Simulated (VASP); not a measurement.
These are r2SCAN meta-GGA, VASP's PBE PAW potentials (set 64) (plane waves; VASP) values and carry that method's errors.

A VASP calculation is set up with these files.

**INCAR**
```
SYSTEM = CaC2
PREC = Accurate
ENCUT = 520
EDIFF = 1E-6
NELM = 100
ALGO = Normal
LREAL = .FALSE.
LASPH = .TRUE.
ISMEAR = 0
SIGMA = 0.05
METAGGA = R2SCAN
LMIXTAU = .TRUE.
LWAVE = .FALSE.
LCHARG = .FALSE.
IBRION = 2
ISIF = 3
NSW = 60
EDIFFG = -0.02
```

POSCAR:
```
CaC2
1
    3.5831137196    -1.9144675020    -0.0003759565
    3.5831137196     1.9144675020    -0.0003759565
   -2.1675508518     0.0000000000     7.0939210342
Ca C
2 4
Direct
  0.7977166771   0.7977166771   0.7534919845
  0.2022833229   0.2022833229   0.2465080155
  0.0791871743   0.0791871743   0.5643061777
  0.9208128257   0.9208128257   0.4356938223
  0.4518182740   0.4518182740   0.0581578902
  0.5481817260   0.5481817260   0.9418421098
```

### KPOINTS
```
Automatic mesh
0
Gamma
6 6 3
0 0 0
```

POTCAR, in this order: Ca_sv C (PBE.64 set). Program: vasp_std.

The run wrote:

### OSZICAR
```
       N       E                     dE             d eps       ncg     rms          rms(c)
DAV:   1     0.291425851880E+03    0.29143E+03   -0.18559E+04  1496   0.159E+03
DAV:   2    -0.401408431560E+02   -0.33157E+03   -0.32491E+03  1792   0.421E+02
DAV:   3    -0.649480444674E+02   -0.24807E+02   -0.24662E+02  2430   0.103E+02
DAV:   4    -0.662306557764E+02   -0.12826E+01   -0.12807E+01  2410   0.208E+01
DAV:   5    -0.662816768515E+02   -0.51021E-01   -0.51020E-01  2146   0.269E+00    0.117E+01
DAV:   6    -0.577660972937E+02    0.85156E+01   -0.12700E+01  1862   0.242E+01    0.666E+00
DAV:   7    -0.525390591205E+02    0.52270E+01   -0.14637E+00  1892   0.943E+00    0.210E+00
DAV:   8    -0.550262771299E+02   -0.24872E+01   -0.24317E+00  1616   0.109E+01    0.208E+00
DAV:   9    -0.554411957126E+02   -0.41492E+00   -0.54407E-01  1906   0.828E+00    0.876E-01
DAV:  10    -0.545344393732E+02    0.90676E+00   -0.63519E-01  1634   0.754E+00    0.364E-01
DAV:  11    -0.546719989693E+02   -0.13756E+00   -0.89552E-02  1616   0.337E+00    0.117E-01
DAV:  12    -0.546653322677E+02    0.66667E-02   -0.72441E-03  2406   0.828E-01    0.107E-01
DAV:  13    -0.546702582287E+02   -0.49260E-02   -0.10569E-03  1826   0.320E-01    0.854E-02
DAV:  14    -0.546741151130E+02   -0.38569E-02   -0.26877E-03  1868   0.410E-01    0.406E-02
DAV:  15    -0.546723629446E+02    0.17522E-02   -0.46623E-03  1556   0.710E-01    0.366E-02
DAV:  16    -0.546747037529E+02   -0.23408E-02   -0.88525E-04  1610   0.307E-01    0.929E-03
DAV:  17    -0.546750571430E+02   -0.35339E-03   -0.28617E-04  1790   0.162E-01    0.147E-02
DAV:  18    -0.546750653942E+02   -0.82512E-05   -0.40752E-05  1820   0.552E-02    0.489E-03
DAV:  19    -0.546750682566E+02   -0.28624E-05   -0.65704E-06  1460   0.279E-02    0.271E-03
DAV:  20    -0.546750715840E+02   -0.33274E-05   -0.17128E-06  1164   0.140E-02    0.219E-03
DAV:  21    -0.546750721836E+02   -0.59964E-06   -0.45549E-07   970   0.785E-03
   1 F= -.54675072E+02 E0= -.54675072E+02  d E =-.546751E+02
```

### OUTCAR
```
------------------------ aborting loop because EDIFF is reached ----------------------------------------
  FORCE on cell =-STRESS in cart. coord.  units (eV):
  Direction    XX          YY          ZZ          XY          YZ          ZX
  --------------------------------------------------------------------------------------
  Total        0.0377329      0.0255175     -0.0091742      0.0000000      0.0000000     -0.0126298
  in kB        0.6211833      0.4200848     -0.1510309      0.0000000      0.0000000     -0.2079203
  external PRESSURE =       0.2967457 kB  Pullay stress =       0.0000000 kB
  volume of cell :       97.32
      direct lattice vectors                 reciprocal lattice vectors
     3.583113720 -1.914467502 -0.000375956     0.139547910 -0.261169228  0.042638928
     3.583113720  1.914467502 -0.000375956     0.139547910  0.261169228  0.042638928
    -2.167550852  0.000000000  7.093921034     0.000014791  0.000000000  0.140970284
 POSITION                                       TOTAL-FORCE (eV/Angst)
 -----------------------------------------------------------------------------------
      4.08339      0.00000      5.34461        -0.018776      0.000000     -0.001512
      0.91529      0.00000      1.74856         0.018776      0.000000      0.001512
     -0.65569      0.00000      4.00308        -0.007126      0.000000     -0.008510
      5.65437      0.00000      3.09009         0.007126      0.000000      0.008510
      3.11177      0.00000      0.41223         0.004959      0.000000     -0.004082
      1.88690      0.00000      6.68094        -0.004959      0.000000      0.004082
 -----------------------------------------------------------------------------------
    total drift:                                0.000000     -0.000000     -0.000000
  FREE ENERGIE OF THE ION-ELECTRON SYSTEM (eV)
  ---------------------------------------------------
  free  energy   TOTEN  =       -54.6750721836 eV

  energy  without entropy=      -54.6750721836  energy(sigma->0) =      -54.67507218

 reached required accuracy - stopping structural energy minimisation
```
(Selected blocks of OUTCAR.)

File OUTCAR:
```
 val. band max:        0.5586214364   @ k =  -0.3333  -0.3333   0.3333

 cond. band min:       3.3700898722   @ k =   0.5000  -0.0000   0.3333


 Fermi energy:         0.9126182801

 k-point     1 :       0.0000    0.0000    0.0000
  band No.  band energies     occupation
      1     -39.3607      2.00000
      2     -39.3538      2.00000
      3     -19.6350      2.00000
      4     -19.5041      2.00000
      5     -19.4447      2.00000
      6     -19.4377      2.00000
      7     -19.4332      2.00000
      8     -19.4322      2.00000
      9     -12.4411      2.00000
     10     -12.0277      2.00000
     11      -3.6840      2.00000
     12      -1.9219      2.00000
     13      -1.3354      2.00000
     14      -0.4253      2.00000
     15      -0.2176      2.00000
     16      -0.1635      2.00000
     17       0.1149      2.00000
     18       0.3637      2.00000
     19       4.1256      0.00000
     20       5.0552      0.00000
     21       5.8742      0.00000
     22       6.0378      0.00000

 k-point     2 :       0.1667   -0.0000    0.0000
  band No.  band energies     occupation
      1     -39.3577      2.00000
      2     -39.3517      2.00000
      3     -19.6154      2.00000
      4     -19.5071      2.00000
      5     -19.4739      2.00000
      6     -19.4720      2.00000
      7     -19.4500      2.00000
      8     -19.4387      2.00000
      9     -12.3494      2.00000
     10     -12.0251      2.00000
     11      -3.4752      2.00000
     12      -2.1475      2.00000
     13      -1.5522      2.00000
     14      -0.6162      2.00000
     15      -0.3033      2.00000
     16      -0.2325      2.00000
     17       0.1510      2.00000
     18       0.2516      2.00000
     19       4.3583      0.00000
     20       5.1577      0.00000
     21       5.8320      0.00000
     22       5.9558      0.00000

 k-point     3 :       0.3333   -0.0000    0.0000
  band No.  band energies     occupation
      1     -39.3516      2.00000
...
```

The structure comes from a computed database's CaC2 entry (C2/m); how it stands against other phases isn't given here. It was relaxed first. The start is the result of an earlier pass. The valence band maximum and conduction band minimum in OUTCAR are the extremes over the 6×6×3 mesh only. The true band edges lie between its points, so the gap read from these two values is too wide.
